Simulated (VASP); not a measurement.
Output of a VASP run:

OSZICAR:
```
       N       E                     dE             d eps       ncg     rms          rms(c)
DAV:   1    -0.861767301165E+01   -0.86177E+01   -0.16314E-04   522   0.424E-02    0.134E-02
DAV:   2    -0.861765301898E+01    0.19993E-04   -0.11767E-04   600   0.245E-02    0.679E-03
DAV:   3    -0.861765139548E+01    0.16235E-05   -0.51200E-06   430   0.680E-03    0.366E-03
DAV:   4    -0.861765083314E+01    0.56235E-06   -0.24248E-06   464   0.564E-03
   1 F= -.86176508E+01 E0= -.86146771E+01  d E =-.892109E-02
```

### OUTCAR
```
------------------------ aborting loop because EDIFF is reached ----------------------------------------
  FORCE on cell =-STRESS in cart. coord.  units (eV):
  Direction    XX          YY          ZZ          XY          YZ          ZX
  --------------------------------------------------------------------------------------
  Total       -0.7367699     -0.7367699      0.0213248     -0.0000001      0.0000000     -0.0000000
  in kB       -0.6738260     -0.6738260      0.0195030     -0.0000000      0.0000000     -0.0000000
  external PRESSURE =      -0.4427163 kB  Pullay stress =       0.0000000 kB
  volume of cell :     1751.84
      direct lattice vectors                 reciprocal lattice vectors
     8.021966082  0.000000000  0.000000000     0.124657720  0.071971157  0.000000000
    -4.010982539  6.947226569  0.000000000     0.000000000  0.143942333  0.000000000
     0.000000000  0.000000000 31.434201614     0.000000000  0.000000000  0.031812483
 POSITION                                       TOTAL-FORCE (eV/Angst)
 -----------------------------------------------------------------------------------
      0.00000      0.00000      8.39640         0.000000     -0.000000      0.009707
      4.01099      2.31574      9.95889        -0.000000      0.000000     -0.002986
     -0.00000      4.63149     11.53141        -0.000000      0.000000     -0.022715
      0.00000      0.00000     13.26514         0.000000     -0.000000      0.002768
      4.01099      2.31574     14.91219        -0.000000     -0.000000      0.006553
     -0.00000      4.63149     16.52202         0.000000      0.000000     -0.006553
      0.00000      0.00000     18.16907         0.000000      0.000000     -0.002768
      4.01099      2.31574     19.90279         0.000000     -0.000000      0.022715
     -0.00000      4.63149     21.47531         0.000000     -0.000000      0.002986
      0.00000      0.00000     23.03780         0.000000      0.000000     -0.009707
 -----------------------------------------------------------------------------------
    total drift:                                0.000000      0.000000      0.000000
  FREE ENERGIE OF THE ION-ELECTRON SYSTEM (eV)
  ---------------------------------------------------
  free  energy   TOTEN  =        -8.6176508331 eV

  energy  without entropy=       -8.6087297434  energy(sigma->0) =       -8.61467714

 total charge

# of ion       s       p       d       tot
------------------------------------------
    1        1.968   5.319   0.003   7.290
    2        1.967   5.322   0.004   7.292
    3        1.961   5.327   0.005   7.294
    4        1.963   5.326   0.005   7.294
    5        1.964   5.325   0.005   7.294
    6        1.964   5.325   0.005   7.294
    7        1.963   5.326   0.005   7.294
    8        1.961   5.327   0.005   7.294
    9        1.967   5.322   0.004   7.292
   10        1.968   5.319   0.003   7.290
--------------------------------------------------
tot         19.646  53.237   0.044  72.927
```
(Selected blocks of OUTCAR.)

File POSCAR:
```
Rb(111) slab
1
    8.0219660816     0.0000000000     0.0000000000
   -4.0109825388     6.9472265695     0.0000000000
    0.0000000000     0.0000000000    31.4342016144
Rb
10
Direct
  1.0000000000   0.0000000000   0.2671104058
  0.6666670000   0.3333330000   0.3168169911
  0.3333330000   0.6666670000   0.3668428619
  1.0000000000   1.0000000000   0.4219969243
  0.6666670000   0.3333330000   0.4743936451
  0.3333330000   0.6666670000   0.5256063549
  1.0000000000   0.0000000000   0.5780030757
  0.6666670000   0.3333330000   0.6331571381
  0.3333330000   0.6666670000   0.6831830089
  1.0000000000   1.0000000000   0.7328895942
```

Problem. Write an INCAR and KPOINTS that could have produced this output.

Solution. Several could match; the one computed here: the input of the run itself, PBE GGA, plane waves, VASP's PBE PAW potentials (set 64).

INCAR:
```
! general
SYSTEM  = Rb(111) slab
PREC    = Normal
ENCUT   = 400   ! plane-wave cut-off (eV)
LREAL   = F
LASPH   = T   ! aspherical one-centre terms

! electronic loop
EDIFF   = 1E-6   ! SCF stop (eV)
NELM    = 100
NELMIN  = 4
ALGO    = Normal
LMAXMIX = 4   ! l cut-off of mixed one-centre charges

! smearing
ISMEAR  = 1   ! Methfessel-Paxton
SIGMA   = 0.1

! functional
GGA     = PE

! output
LWAVE   = F
LCHARG  = F
LORBIT  = 11   ! lm-projected
LVHAR   = T

! other
LDIPOL  = T
IDIPOL  = 3
DIPOL   = 0.5 0.5 0.5
```

### KPOINTS
```
Automatic mesh
0
Gamma
4 4 1
0 0 0
```

POTCAR, in this order: Rb_sv (PBE.64 set). Program: vasp_std. Read from the step before: WAVECAR.

The cell is a thin slab with vacuum, built from Rb (bcc): (111) face.
